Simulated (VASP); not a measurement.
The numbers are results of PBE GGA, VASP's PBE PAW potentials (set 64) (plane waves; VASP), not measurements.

The input files of a VASP run:

INCAR:
```
# general
SYSTEM   =  Ni(100) slab
PREC     =  Normal
ENCUT    =  400   # plane-wave cut-off (eV)
LREAL    =  F   # projection in real space or not
LASPH    =  T   # aspherical one-centre terms

# electronic loop
EDIFF    =  1E-5
NELM     =  100
NELMIN   =  4
ALGO     =  Normal
LMAXMIX  =  4   # l cut-off of mixed one-centre charges

# smearing
ISMEAR   =  1
SIGMA    =  0.1   # width (eV)

# functional
GGA      =  PE   # PBE

# spin
ISPIN    =  2   # spin-polarised
MAGMOM   =  8*0.8

# ions
IBRION   =  2
NSW      =  50   # most ionic steps
ISIF     =  2   # forces and stress, cell fixed
EDIFFG   =  -0.03   # ionic stop

# output
LWAVE    =  T
LCHARG   =  F
LORBIT   =  10

# other
LDIPOL   =  T
IDIPOL   =  3
DIPOL    =  0.5 0.5 0.5
```

POSCAR:
```
Ni(100) slab
1.0
  2.4861497873   0.0000000000   0.0000000000
  0.0000000000   2.4861497873   0.0000000000
  0.0000000000   0.0000000000  29.0465130858
Ni
8
direct
  0.0000000000   0.5000000000   0.2881710000
  0.5000000000   0.0000000000   0.3486930000
  0.0000000000   0.5000000000   0.4092160000
  0.5000000000   0.0000000000   0.4697390000
  0.0000000000   0.5000000000   0.5302610000
  0.5000000000   0.0000000000   0.5907840000
  0.0000000000   0.5000000000   0.6513070000
  0.5000000000   0.0000000000   0.7118290000
```

KPOINTS:
```
Automatic mesh
0
G
 11 11 1
0 0 0
```

POTCAR, in this order: Ni (PBE.64 set). Program: vasp_std.

Output of the run:

OSZICAR:
```
...
DAV:  13    -0.419039755451E+02    0.67087E+00   -0.25033E+00  5192   0.205E+01    0.929E+00
DAV:  14    -0.419146831021E+02   -0.10708E-01   -0.12434E+00  5596   0.139E+01    0.822E+00
DAV:  15    -0.419415376343E+02   -0.26855E-01   -0.21024E-01  4429   0.449E+00    0.771E+00
DAV:  16    -0.419352627211E+02    0.62749E-02   -0.48288E-02  5422   0.330E+00    0.681E+00
DAV:  17    -0.418779381864E+02    0.57325E-01   -0.33586E-01  5108   0.816E+00    0.400E+00
DAV:  18    -0.419079428711E+02   -0.30005E-01   -0.18466E-01  6607   0.449E+00    0.498E+00
DAV:  19    -0.419155033226E+02   -0.75605E-02   -0.28651E-02  4421   0.153E+00    0.544E+00
DAV:  20    -0.418961211816E+02    0.19382E-01   -0.16321E-01  4953   0.731E+00    0.233E+00
DAV:  21    -0.418743988952E+02    0.21722E-01   -0.32818E-02  5841   0.222E+00    0.169E+00
DAV:  22    -0.418655616603E+02    0.88372E-02   -0.20893E-02  5367   0.279E+00    0.975E-01
DAV:  23    -0.418770581654E+02   -0.11497E-01   -0.13617E-02  6404   0.189E+00    0.152E+00
DAV:  24    -0.418901721959E+02   -0.13114E-01   -0.79535E-03  5024   0.113E+00    0.114E+00
DAV:  25    -0.418984440928E+02   -0.82719E-02   -0.65827E-03  4548   0.879E-01    0.998E-01
DAV:  26    -0.419123774257E+02   -0.13933E-01   -0.38350E-03  5122   0.576E-01    0.988E-01
DAV:  27    -0.419299941357E+02   -0.17617E-01   -0.59182E-03  4804   0.101E+00    0.827E-01
DAV:  28    -0.419450290449E+02   -0.15035E-01   -0.32708E-03  5102   0.710E-01    0.652E-01
DAV:  29    -0.419540188787E+02   -0.89898E-02   -0.18629E-03  5020   0.470E-01    0.347E-01
DAV:  30    -0.419713968549E+02   -0.17378E-01   -0.26123E-03  4617   0.422E-01    0.200E-01
DAV:  31    -0.419885476703E+02   -0.17151E-01   -0.76877E-04  4381   0.349E-01    0.118E-01
DAV:  32    -0.420103115375E+02   -0.21764E-01   -0.76349E-04  4701   0.230E-01    0.146E-01
DAV:  33    -0.420228074148E+02   -0.12496E-01   -0.36545E-04  4423   0.244E-01    0.532E-02
DAV:  34    -0.420296752460E+02   -0.68678E-02   -0.10491E-04  4226   0.745E-02    0.434E-02
DAV:  35    -0.420350691505E+02   -0.53939E-02   -0.11439E-04  3547   0.104E-01    0.410E-02
DAV:  36    -0.420361838088E+02   -0.11147E-02   -0.38453E-05  3254   0.612E-02    0.399E-02
DAV:  37    -0.420364918097E+02   -0.30800E-03   -0.10721E-05  2807   0.517E-02    0.261E-02
DAV:  38    -0.420366152176E+02   -0.12341E-03   -0.14392E-05  2795   0.463E-02    0.189E-02
DAV:  39    -0.420366246233E+02   -0.94057E-05   -0.37301E-06  2654   0.256E-02
   1 F= -.42036625E+02 E0= -.42037696E+02  d E =-.420366E+02  mag=     5.2783
       N       E                     dE             d eps       ncg     rms          rms(c)
DAV:   1    -0.420461271635E+02   -0.95119E-02   -0.49786E+00  4290   0.968E+00    0.546E-01
DAV:   2    -0.420580604115E+02   -0.11933E-01   -0.75141E-02  5351   0.312E+00    0.168E+00
DAV:   3    -0.420671736472E+02   -0.91132E-02   -0.13737E-01  4802   0.533E+00    0.248E+00
DAV:   4    -0.420580420806E+02    0.91316E-02   -0.67869E-02  4832   0.422E+00    0.128E+00
DAV:   5    -0.420538965805E+02    0.41455E-02   -0.11726E-02  5066   0.232E+00    0.527E-01
DAV:   6    -0.420533361134E+02    0.56047E-03   -0.38611E-03  5821   0.115E+00    0.250E-01
DAV:   7    -0.420530882750E+02    0.24784E-03   -0.66952E-04  4701   0.434E-01    0.121E-01
DAV:   8    -0.420530224045E+02    0.65871E-04   -0.32472E-04  6646   0.317E-01    0.167E-01
DAV:   9    -0.420529751343E+02    0.47270E-04   -0.22981E-04  4493   0.277E-01    0.303E-02
DAV:  10    -0.420530052387E+02   -0.30104E-04   -0.22769E-05  2966   0.639E-02    0.943E-03
DAV:  11    -0.420530264550E+02   -0.21216E-04   -0.61270E-06  2461   0.312E-02    0.640E-03
DAV:  12    -0.420530498659E+02   -0.23411E-04   -0.13735E-06  2438   0.109E-02    0.861E-03
DAV:  13    -0.420530831705E+02   -0.33305E-04   -0.91997E-07  2505   0.116E-02    0.268E-03
DAV:  14    -0.420530994473E+02   -0.16277E-04   -0.28146E-07  2392   0.382E-03    0.153E-03
DAV:  15    -0.420531200092E+02   -0.20562E-04   -0.20337E-07  2434   0.599E-03    0.288E-03
DAV:  16    -0.420531478568E+02   -0.27848E-04   -0.18629E-07  2488   0.427E-03    0.968E-04
DAV:  17    -0.420531849220E+02   -0.37065E-04   -0.26095E-07  2546   0.237E-03    0.848E-04
DAV:  18    -0.420532220945E+02   -0.37172E-04   -0.36818E-07  2541   0.271E-03    0.885E-04
DAV:  19    -0.420532424405E+02   -0.20346E-04   -0.26957E-07  2542   0.188E-03    0.414E-04
DAV:  20    -0.420532496070E+02   -0.71665E-05   -0.12108E-07  2526   0.123E-03
   2 F= -.42053250E+02 E0= -.42053977E+02  d E =-.166250E-01  mag=     5.2762
       N       E                     dE             d eps       ncg     rms          rms(c)
DAV:   1    -0.420533026932E+02   -0.60253E-04   -0.24255E+00  4296   0.676E+00    0.384E-01
DAV:   2    -0.420608245832E+02   -0.75219E-02   -0.43013E-02  5624   0.249E+00    0.146E+00
DAV:   3    -0.420614431307E+02   -0.61855E-03   -0.68639E-02  4792   0.374E+00    0.148E+00
DAV:   4    -0.420595234195E+02    0.19197E-02   -0.27038E-02  4815   0.283E+00    0.974E-01
DAV:   5    -0.420571149435E+02    0.24085E-02   -0.65542E-03  4999   0.173E+00    0.364E-01
DAV:   6    -0.420568316023E+02    0.28334E-03   -0.19437E-03  5514   0.847E-01    0.172E-01
DAV:   7    -0.420567138074E+02    0.11779E-03   -0.34636E-04  4672   0.310E-01    0.884E-02
DAV:   8    -0.420566860438E+02    0.27764E-04   -0.13126E-04  5381   0.211E-01    0.943E-02
DAV:   9    -0.420566774113E+02    0.86325E-05   -0.71551E-05  3698   0.168E-01
   3 F= -.42056677E+02 E0= -.42057211E+02  d E =-.200528E-01  mag=     5.2753
       N       E                     dE             d eps       ncg     rms          rms(c)
DAV:   1    -0.420574359540E+02   -0.74991E-03   -0.42203E-01  4293   0.286E+00    0.201E-01
DAV:   2    -0.420637154637E+02   -0.62795E-02   -0.22104E-02  5983   0.261E+00    0.149E+00
DAV:   3    -0.420582543020E+02    0.54612E-02   -0.22327E-02  4989   0.244E+00    0.465E-01
DAV:   4    -0.420586737641E+02   -0.41946E-03   -0.76882E-03  6088   0.125E+00    0.571E-01
DAV:   5    -0.420581512025E+02    0.52256E-03   -0.36777E-03  5524   0.995E-01    0.260E-01
DAV:   6    -0.420579343315E+02    0.21687E-03   -0.53144E-04  4970   0.517E-01    0.683E-02
DAV:   7    -0.420579039185E+02    0.30413E-04   -0.11161E-04  4926   0.100E-01    0.421E-02
DAV:   8    -0.420578998433E+02    0.40753E-05   -0.61715E-05  4182   0.156E-01
   4 F= -.42057900E+02 E0= -.42058430E+02  d E =-.122243E-02  mag=     5.2743
       N       E                     dE             d eps       ncg     rms          rms(c)
DAV:   1    -0.420578115647E+02    0.92354E-04   -0.44935E-01  4293   0.294E+00    0.221E-01
DAV:   2    -0.420662939094E+02   -0.84823E-02   -0.29600E-02  5860   0.302E+00    0.174E+00
DAV:   3    -0.420588715183E+02    0.74224E-02   -0.31020E-02  4981   0.281E+00    0.571E-01
DAV:   4    -0.420588924086E+02   -0.20890E-04   -0.83964E-03  6267   0.131E+00    0.511E-01
DAV:   5    -0.420586174906E+02    0.27492E-03   -0.34781E-03  5484   0.102E+00    0.296E-01
DAV:   6    -0.420583279974E+02    0.28949E-03   -0.68026E-04  4898   0.585E-01    0.666E-02
DAV:   7    -0.420582973578E+02    0.30640E-04   -0.12351E-04  5224   0.108E-01    0.443E-02
DAV:   8    -0.420582932957E+02    0.40621E-05   -0.73039E-05  4362   0.172E-01
   5 F= -.42058293E+02 E0= -.42058820E+02  d E =-.161588E-02  mag=     5.2729
       N       E                     dE             d eps       ncg     rms          rms(c)
DAV:   1    -0.420583824756E+02   -0.85118E-04   -0.12311E-01  4296   0.155E+00    0.114E-01
DAV:   2    -0.420609490965E+02   -0.25666E-02   -0.63337E-03  5575   0.157E+00    0.954E-01
DAV:   3    -0.420587061494E+02    0.22429E-02   -0.56602E-03  4932   0.146E+00    0.321E-01
DAV:   4    -0.420586738711E+02    0.32278E-04   -0.27740E-03  5985   0.722E-01    0.255E-01
DAV:   5    -0.420585847361E+02    0.89135E-04   -0.75126E-04  5556   0.433E-01    0.114E-01
DAV:   6    -0.420585373590E+02    0.47377E-04   -0.11226E-04  4268   0.244E-01    0.338E-02
DAV:   7    -0.420585379342E+02   -0.57527E-06   -0.20353E-05  2507   0.491E-02
   6 F= -.42058538E+02 E0= -.42059073E+02  d E =-.244639E-03  mag=     5.2719
```

File OUTCAR:
```
------------------------ aborting loop because EDIFF is reached ----------------------------------------
  FORCE on cell =-STRESS in cart. coord.  units (eV):
  Direction    XX          YY          ZZ          XY          YZ          ZX
  --------------------------------------------------------------------------------------
  Total       -1.7323045     -1.7323045     -0.6051863      0.0000000     -0.0000000      0.0000000
  in kB      -15.4591719    -15.4591719     -5.4007126      0.0000000     -0.0000000      0.0000000
  external PRESSURE =     -12.1063521 kB  Pullay stress =       0.0000000 kB
  volume of cell :      179.53
      direct lattice vectors                 reciprocal lattice vectors
     2.486149787  0.000000000  0.000000000     0.402228379  0.000000000  0.000000000
     0.000000000  2.486149787  0.000000000     0.000000000  0.402228379  0.000000000
     0.000000000  0.000000000 29.046513086     0.000000000  0.000000000  0.034427540
 POSITION                                       TOTAL-FORCE (eV/Angst)
 -----------------------------------------------------------------------------------
      2.48615      1.24307      8.40741         0.000000     -0.000000      0.012289
      1.24307      0.00000     10.10214         0.000000     -0.000000      0.013674
      0.00000      1.24307     11.87758         0.000000     -0.000000      0.013839
      1.24307      0.00000     13.64190         0.000000     -0.000000     -0.004278
      0.00000      1.24307     15.40462         0.000000      0.000000      0.004278
      1.24307      0.00000     17.16893         0.000000     -0.000000     -0.013839
      0.00000      1.24307     18.94437         0.000000     -0.000000     -0.013674
      1.24307      0.00000     20.63910        -0.000000     -0.000000     -0.012289
 -----------------------------------------------------------------------------------
    total drift:                                0.000000      0.000000      0.000000
  FREE ENERGIE OF THE ION-ELECTRON SYSTEM (eV)
  ---------------------------------------------------
  free  energy   TOTEN  =       -42.0585379342 eV

  energy  without entropy=      -42.0601426207  energy(sigma->0) =      -42.05907283

 total charge

# of ion       s       p       d       tot
------------------------------------------
    1        0.481   0.355   8.320   9.156
    2        0.501   0.511   8.310   9.322
    3        0.496   0.494   8.309   9.299
    4        0.497   0.497   8.310   9.304
    5        0.497   0.497   8.310   9.304
    6        0.496   0.494   8.309   9.299
    7        0.501   0.511   8.310   9.322
    8        0.481   0.355   8.320   9.156
--------------------------------------------------
tot          3.950   3.713  66.497  74.161

 magnetization (x)

# of ion       s       p       d       tot
------------------------------------------
    1       -0.002  -0.018   0.762   0.742
    2       -0.006  -0.024   0.694   0.663
    3       -0.007  -0.025   0.680   0.649
    4       -0.006  -0.024   0.666   0.636
    5       -0.006  -0.024   0.666   0.636
    6       -0.007  -0.025   0.680   0.649
    7       -0.006  -0.024   0.694   0.663
    8       -0.002  -0.018   0.762   0.742
--------------------------------------------------
tot         -0.042  -0.183   5.605   5.380

 reached required accuracy - stopping structural energy minimisation
```
(Selected blocks of OUTCAR.)

CONTCAR:
```
Ni(100) slab
   1.00000000000000
     2.4861497873000000    0.0000000000000000    0.0000000000000000
     0.0000000000000000    2.4861497873000000    0.0000000000000000
     0.0000000000000000    0.0000000000000000   29.0465130858000009
  Ni
     8
Direct
     1.0000000000000000    0.5000000000000000    0.2894464657226383
     0.5000000000000000    0.0000000000000000    0.3477917916626488
     0.0000000000000000    0.5000000000000000    0.4089159301092991
     0.5000000000000000    0.0000000000000000    0.4696569412455325
     0.0000000000000000    0.5000000000000000    0.5303430587544675
     0.5000000000000000    0.0000000000000000    0.5910840698907008
     0.0000000000000000    0.5000000000000000    0.6522082083373513
     0.5000000000000000    0.0000000000000000    0.7105535342773618
```

The cell is a thin slab with vacuum, built from Ni (fcc): (100) face.
